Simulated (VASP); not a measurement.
# Zn9Cd7O16 (P1) in VASP: single point with PBEsol

Aim: the single point of Zn9Cd7O16 with PBEsol.

Everything below comes from runs of VASP 6.6.1. Logs are shortened: lines on timing, memory, paths and dates and some standing lists are left out, and cuts for length are marked.

### Step 1. The cell of the first run

The typed cell holds 32 atoms: a = 6.689 Å, b = 11.586 Å, c = 5.406 Å, α = 90.00°, β = 90.00°, γ = 90.00°.

### Step 2. Single point, PBEsol, collinear spin

INCAR reads:

```
ALGO = Normal ; EDIFF = 1E-6
ENCUT = 600 ; GGA = PS
GGA_COMPAT = False ; ISIF = 2
ISMEAR = -1 ; ISPIN = 2
ISYM = 0 ; LASPH = True
LCHARG = False ; LORBIT = 11
LREAL = Auto ; LWAVE = False
MAGMOM = 0.125 0.125 0.125 0.125 0.125 0.125 0.125 0.125 0.125 0.125 0.125 0.125 0.125 0.125 0.125 0.125 0.125 0.125 0.125 0.125 0.125 0.125 0.125 0.125 0.125 0.125 0.125 0.125 0.125 0.125 0.125 0.125 ; NBANDS = 170
NELM = 200 ; PREC = Accurate
SIGMA = 0.05
```

KPOINTS reads:

```
Automatic mesh
0
Gamma
  1 1 1
  0.25 0.25 0.25
```

POSCAR reads:

```
Zn9Cd7O16
1.0
    6.6891720000      0.0000000000      0.0000000000
    0.0000000000     11.5859860000      0.0000000000
    0.0000000000      0.0000000000      5.4061930000
Cd Zn O
7 9 16
Direct
    0.2449580000      0.0797660000      0.5220440000
    0.9952480000      0.3231510000      0.4965450000
    0.2440680000      0.5769540000      0.5287020000
    0.7500260000      0.5981850000      0.4971170000
    0.4986180000      0.8327080000      0.5082200000
    0.7434630000      0.4197580000      0.0023990000
    0.7460480000      0.9061500000      0.0105220000
    0.7469480000      0.0820240000      0.5004260000
    0.5125380000      0.3321670000      0.4775300000
    0.9899050000      0.8311870000      0.4851200000
    0.0015960000      0.1758940000      0.9903250000
    0.4982720000      0.1646310000      0.0068260000
    0.2628190000      0.4133940000      0.0183360000
    0.0109380000      0.6654190000      0.0273250000
    0.5071970000      0.6644310000      0.9982200000
    0.2238570000      0.9104970000      0.9864220000
    0.0168060000      0.1638680000      0.3896810000
    0.5159480000      0.1510690000      0.3828080000
    0.2532200000      0.4165080000      0.3752870000
    0.0100560000      0.6674310000      0.3799330000
    0.7455100000      0.4063660000      0.3739370000
    0.5032640000      0.6633750000      0.3980380000
    0.2391850000      0.9333350000      0.3749420000
    0.7533640000      0.9123290000      0.4030020000
    0.2579990000      0.0836730000      0.8706680000
    0.0160830000      0.3393540000      0.8947680000
    0.7482320000      0.0904450000      0.8808690000
    0.5147060000      0.3331030000      0.8663550000
    0.2699600000      0.5850320000      0.8632970000
    0.0105110000      0.8383010000      0.8579120000
    0.7468300000      0.5808210000      0.8928660000
    0.4884830000      0.8349200000      0.8832690000
```

Potentials or basis: VASP PAW PBE potentials, release 64 (Cd, Zn, O).

Run with:

```
cat potpaw_PBE.64/Cd/POTCAR potpaw_PBE.64/Zn/POTCAR potpaw_PBE.64/O/POTCAR > POTCAR
mpirun -np 1 vasp_std > vasp.out
```

OUTCAR:

```text
EDIFF = 1E-6
   ENCUT = 600
   GGA = PS
   ISIF = 2
   ISMEAR = -1
   ISPIN = 2
   ISYM = 0
   LASPH = True
   LORBIT = 11
   LREAL = Auto
   NELM = 200
   PREC = Accurate

 ion  position               nearest neighbor table
   1  0.245  0.080  0.522-  23 1.87  25 1.89  17 1.95  18 2.13  16 3.19  11 3.21  12 3.27   2 3.28
                             5 3.33   8 3.33  10 3.35   8 3.36  12 3.41
   2  0.995  0.323  0.497-  17 1.94  21 2.04  19 2.14  26 2.17  11 3.17  11 3.23   9 3.23   8 3.25
                             1 3.28  13 3.31   6 3.35   3 3.38   6 3.40   4 3.58
   3  0.244  0.577  0.529-  29 1.82  19 2.04  20 2.05  22 2.12  15 3.25  13 3.26  14 3.28  14 3.29
                             4 3.32  13 3.35   9 3.37   2 3.38   4 3.40  10 3.41   5 3.42
   4  0.750  0.598  0.497-  22 1.89  20 2.02  31 2.15  21 2.32  10 3.14  14 3.18   5 3.20  15 3.24
                            15 3.25   3 3.32   6 3.38   3 3.40   6 3.43   2 3.58
   5  0.499  0.833  0.508-  24 2.02  32 2.03  22 2.05  23 2.21   4 3.20   7 3.27  10 3.29  15 3.29
                             7 3.29  16 3.30   1 3.33   8 3.33  15 3.38  10 3.41   3 3.42
   6  0.743  0.420  0.002-  31 1.96  28 1.97  21 2.01  26 2.13   9 3.16  13 3.22  15 3.25  11 3.31
                             2 3.35  14 3.36  12 3.38   4 3.38   9 3.39   2 3.40   4 3.43
   7  0.746  0.906  0.011-  32 2.03  30 2.10  24 2.12  27 2.25  10 3.16  16 3.20  15 3.22   5 3.27
                             5 3.29  14 3.31   8 3.34  10 3.39
   8  0.747  0.082  0.500-  18 1.85  24 2.04  27 2.06  17 2.13   2 3.25   5 3.33   1 3.33   7 3.34
                             1 3.36
   9  0.513  0.332  0.478-  21 1.87  19 2.07  28 2.10  18 2.16   6 3.16   2 3.23   3 3.37   6 3.39

  10  0.990  0.831  0.485-  24 1.89  20 1.99  30 2.02  23 2.13   4 3.14   7 3.16   5 3.29   1 3.35
                             7 3.39   5 3.41   3 3.41
  11  0.002  0.176  0.990-  26 1.97  27 2.05  25 2.12  17 2.17   2 3.17   1 3.21   2 3.23   6 3.31

  12  0.498  0.165  0.007-  27 2.00  25 2.00  18 2.04  28 2.10   1 3.27   6 3.38   1 3.41
  13  0.263  0.413  0.018-  19 1.93  26 1.98  28 2.09  29 2.16   6 3.22   3 3.26   2 3.31   3 3.35

  14  0.011  0.665  0.027-  20 1.91  31 2.15  29 2.16  30 2.20   4 3.18   3 3.28   3 3.29   7 3.31
                             6 3.36
  15  0.507  0.664  0.998-  31 1.96  29 1.97  32 2.07  22 2.16   7 3.22   4 3.24   6 3.25   4 3.25
                             3 3.25   5 3.29   5 3.38
  16  0.224  0.910  0.986-  30 1.79  32 2.05  25 2.11  23 2.12   1 3.19   7 3.20   5 3.30
  17  0.017  0.164  0.390-   2 1.94   1 1.95   8 2.13  11 2.17
  18  0.516  0.151  0.383-   8 1.85  12 2.04   1 2.13   9 2.16
  19  0.253  0.417  0.375-  13 1.93   3 2.04   9 2.07   2 2.14
  20  0.010  0.667  0.380-  14 1.91  10 1.99   4 2.02   3 2.05
  21  0.746  0.406  0.374-   9 1.87   6 2.01   2 2.04   4 2.32
  22  0.503  0.663  0.398-   4 1.89   5 2.05   3 2.12  15 2.16
[... 8 lines left out ...]
  31  0.747  0.581  0.893-  15 1.96   6 1.96  14 2.15   4 2.15
  32  0.488  0.835  0.883-   5 2.03   7 2.03  16 2.05  15 2.07

IMPORTANT INFORMATION: All symmetrisations will be switched off!
NOSYMM: (Re-)initialisation of all symmetry stuff for point group C_1.

----------------------------------------------------------------------------------------

                                     Primitive cell

  volume of cell :     418.9835

  direct lattice vectors                    reciprocal lattice vectors
     6.689172000  0.000000000  0.000000000     0.149495334  0.000000000  0.000000000
     0.000000000 11.585986000  0.000000000     0.000000000  0.086311169  0.000000000
     0.000000000  0.000000000  5.406193000     0.000000000  0.000000000  0.184973049

  length of vectors
     6.689172000 11.585986000  5.406193000     0.149495334  0.086311169  0.184973049

  position of ions in fractional coordinates (direct lattice)
     0.244958000  0.079766000  0.522044000
     0.995248000  0.323151000  0.496545000
     0.244068000  0.576954000  0.528702000
     0.750026000  0.598185000  0.497117000
     0.498618000  0.832708000  0.508220000
     0.743463000  0.419758000  0.002399000
[... 24 lines left out ...]
     0.746830000  0.580821000  0.892866000
     0.488483000  0.834920000  0.883269000

  ion indices of the primitive-cell ions
   primitive index   ion index
                 1           1
                 2           2
                 3           3
                 4           4
                 5           5
                 6           6
[... 24 lines left out ...]
                31          31
                32          32

----------------------------------------------------------------------------------------

 KPOINTS: Automatic mesh

Automatic generation of k-mesh.
 Grid dimensions read from file:
 generate k-points for:    1    1    1

 Generating k-lattice:
[... 35 lines left out ...]
   ISPIN  =      2    spin polarized calculation?
   LNONCOLLINEAR =      F non collinear calculations
   LSORBIT =      F    spin-orbit coupling
   LASPH  =      T    aspherical Exc in radial PAW
   ENCUT  =  600.0 eV  44.10 Ry    6.64 a.u.  13.36 23.14 10.80*2*pi/ulx,y,z
   NELM   =    200;   NELMIN=  2; NELMDL= -5     # of ELM steps
   EDIFF  = 0.1E-05   stopping-criterion for ELM
   LREAL  =      T    real-space projection
   EDIFFG = 0.1E-04   stopping-criterion for IOM
   NSW    =      0    number of steps for IOM
   IBRION =     -1    ionic relax: 0-MD 1-quasi-New 2-CG
   NFREE  =      0    steps in history (QN), initial steepest desc. (CG)
   ISIF   =      2    stress and relaxation
   ISYM   =      0    0-nonsym 1-usesym 2-fastsym
   POTIM  = 0.5000    time-step for ionic-motion
   TEBEG  =    0.0;   TEEND  =   0.0 temperature during run
   PSTRESS=    0.0 pullay stress
   NELECT =     288.0000    total number of electrons
   NUPDOWN=      -1.0000    fix difference up-down
   EMIN   =  10.00;   EMAX   =-10.00  energy-range for DOS
   EFERMI =   0.00;   METHOD = LEGACY
   ISMEAR =    -1;   SIGMA  =   0.05  broadening in eV -4-tet -1-fermi 0-gaus
   EFERMI_NEDOS =   21; number of points for ismear=-14 and -15
   IALGO  =     38    algorithm
   IMIX   =      4    mixing-type and parameters
     AMIX     =   0.40;   BMIX     =  1.00
     AMIX_MAG =   1.60;   BMIX_MAG =  1.00
  volume/ion in A,a.u.               =      13.09        88.36
  Fermi-wavevector in a.u.,A,eV,Ry     =   1.444797  2.730270 28.401305  2.087437
  Thomas-Fermi vector in A             =   2.563051
   LORBIT       =     11    0 simple, 1 ext, 2 COOP (PROOUT), +10 PAW based schemes
   GGA     = PS    functional components
   LHFCALC =     F    Hartree Fock is set to
   AEXX    =    0.0000 exact exchange contribution
   IVDW    =     0    specifies the selected vdW correction
   LEPSILON=     F    determine dielectric tensor
   LRPA    =     F    only Hartree local field effects (RPA)
 spin polarized calculation
  energy-cutoff  :      600.00
  volume of cell :      418.98
 maximum number of plane-waves:     13979
 NGX is ok and might be reduce to    54
   NGX = 27   NGY = 47   NGZ = 21

 number of electron     288.0000016 magnetization       0.0002317

 number of electron     288.0000016 magnetization      -0.0000792

 Free energy of the ion-electron system (eV)
  ---------------------------------------------------
  ext. energy  EPLUGINS =         0.00000000
  ---------------------------------------------------
  free energy    TOTEN  =      -137.72493802 eV

  energy without entropy =     -137.72493783  energy(sigma->0) =     -137.72493793

 E-fermi :   2.0839     XC(G=0): -11.1013

 val. band max:        1.2743493729   @ k =   0.2500   0.2500   0.2500
 cond. band min:       2.9088505349   @ k =  -0.2500  -0.2500   0.2500
 fundamental gap:      1.6345011621
 Fermi energy:         2.0838883071

 spin component 1

 k-point     1 :       0.2500    0.2500    0.2500
  band No.  band energies     occupation
      1     -17.2462      1.00000
      2     -16.8686      1.00000
      3     -16.7197      1.00000
      4     -16.6261      1.00000
      5     -16.5715      1.00000
      6     -16.5160      1.00000
[... 625 lines left out ...]
    155       7.0254      0.00000
    156       7.1637      0.00000
 Fermi energy:         2.0838883071

 spin component 2

 k-point     1 :       0.2500    0.2500    0.2500
  band No.  band energies     occupation
      1     -17.2462      1.00000
      2     -16.8686      1.00000
      3     -16.7197      1.00000
      4     -16.6261      1.00000
      5     -16.5715      1.00000
      6     -16.5160      1.00000
[... 625 lines left out ...]
    155       7.0254      0.00000
    156       7.1637      0.00000
 [bands above 156 left out]

------------------------ aborting loop because EDIFF is reached ----------------------------------------

  FORCE on cell =-STRESS in cart. coord.  units (eV):
  Direction    XX          YY          ZZ          XY          YZ          ZX
  --------------------------------------------------------------------------------------
  -------------------------------------------------------------------------------------
  Total       34.4586437     30.0539035     40.5501541     -1.4704681      4.0744753      7.9666125
  in kB      131.7685761    114.9250131    155.0622864     -5.6230155     15.5806424     30.4640309
  external PRESSURE =     133.9186252 kB  Pullay stress =       0.0000000 kB

 VOLUME and BASIS-vectors are now :
 -----------------------------------------------------------------------------
  energy-cutoff  :      600.00
  volume of cell :      418.98
      direct lattice vectors                 reciprocal lattice vectors
     6.689172000  0.000000000  0.000000000     0.149495334  0.000000000  0.000000000
     0.000000000 11.585986000  0.000000000     0.000000000  0.086311169  0.000000000
     0.000000000  0.000000000  5.406193000     0.000000000  0.000000000  0.184973049

 POSITION                                       TOTAL-FORCE (eV/Angst)
 -----------------------------------------------------------------------------------
      1.63857      0.92417      2.82227         1.817030      2.504394     -1.234183
      6.65739      3.74402      2.68442         0.484550      1.943340      1.211973
      1.63261      6.68458      2.85827         0.050937     -0.328933     -5.309722
      5.01705      6.93056      2.68751         1.947319     -3.004198      1.217223
      3.33534      9.64774      2.74754        -2.079605      0.683752     -1.020926
      4.97315      4.86331      0.01297         1.398005     -1.263051     -0.108548
[... 24 lines left out ...]
      4.99567      6.72938      4.82701         1.015427      4.089754      0.149326
      3.26755      9.67337      4.77512        -1.825758     -1.317294      2.004441
 -----------------------------------------------------------------------------------
    total drift:                                0.010664     -0.010610      0.009583

  FREE ENERGIE OF THE ION-ELECTRON SYSTEM (eV)
  ---------------------------------------------------
  free  energy   TOTEN  =      -137.7249380248 eV

  energy  without entropy=     -137.7249378327  energy(sigma->0) =     -137.72493793

 total charge

# of ion       s       p       d       tot
------------------------------------------
    1        0.464   0.573   9.725  10.762
    2        0.415   0.431   9.674  10.519
    3        0.447   0.510   9.705  10.662
    4        0.428   0.433   9.671  10.532
    5        0.407   0.422   9.672  10.500
    6        0.427   0.483   9.692  10.603
[... 24 lines left out ...]
   31        1.551   3.428   0.000   4.979
   32        1.550   3.429   0.000   4.979
--------------------------------------------------
tot         31.897  62.091 156.699 250.686

 magnetization (x)

# of ion       s       p       d       tot
------------------------------------------
    1       -0.000  -0.000   0.000  -0.000
    2       -0.000  -0.000   0.000  -0.000
    3       -0.000  -0.000   0.000  -0.000
    4       -0.000  -0.000  -0.000  -0.000
    5       -0.000  -0.000   0.000  -0.000
    6       -0.000  -0.000   0.000  -0.000
[... 24 lines left out ...]
   31        0.000   0.000   0.000   0.000
   32       -0.000   0.000   0.000   0.000
--------------------------------------------------
tot         -0.000   0.000   0.000   0.000
```

Wall time 41 min (1 thread of AMD EPYC 7R13 (Zen 3), shared host); peak memory 0.98 GiB.

Results:

* Free energy: -137.7249 eV
* Pressure: 13.4 GPa
* Largest force: 8.503 eV/Å
* Band gap on the k mesh: 1.63 eV (least direct gap 1.65 eV)
* Net moment: 0.00 μB per cell
* Valence electrons inside the program's atomic spheres: Cd 10.76, 10.52, 10.66, 10.53, 10.50, 10.60, 10.41; Zn 10.82, 10.78, 10.84, 10.71, 10.75, 10.70, 10.77, 10.85 (each value once); O 5.00, 4.96, 4.98, 5.01, 5.02, 4.97, 4.92, 4.95 (each value once)

Forces on the atoms (eV/Å):
```
Cd   1.817  2.504 -1.234
Cd   0.485  1.943  1.212
Cd   0.051 -0.329 -5.310
Cd   1.947 -3.004  1.217
Cd  -2.080  0.684 -1.021
Cd   1.398 -1.263 -0.109
Cd   0.531  1.580 -0.034
Zn   1.239 -0.119  0.546
Zn  -1.054 -0.901  0.851
Zn   1.365  0.551  0.301
Zn   0.026 -0.780  0.492
Zn   0.137  0.075 -0.049
Zn   0.270 -0.134 -0.775
Zn   0.111 -0.025 -1.397
Zn  -0.353  0.475  0.544
Zn   2.170  1.614  1.417
O   -3.602 -1.660 -3.202
O    0.288  2.148 -1.276
O    1.474 -1.602 -1.091
O    0.321  2.097 -1.515
O   -0.917  1.292  1.822
O   -3.008  0.833 -3.410
O   -0.965 -6.320 -3.211
O    1.666  1.485  0.085
O   -0.202  0.208  6.097
O    1.223 -0.578  0.493
O    0.601  0.381 -0.254
O   -3.331 -1.852 -1.102
O   -0.188  0.317  8.495
O   -0.613 -2.394 -0.737
O    1.015  4.090  0.149
O   -1.826 -1.317  2.004
```

Caveat: the k points lie up to 0.58 Å⁻¹ apart; the PAW data sets were made with another functional, which shifts forces and pressure a little; a shifted mesh leaves out Γ, where band edges can lie. A k mesh can miss the band edges.
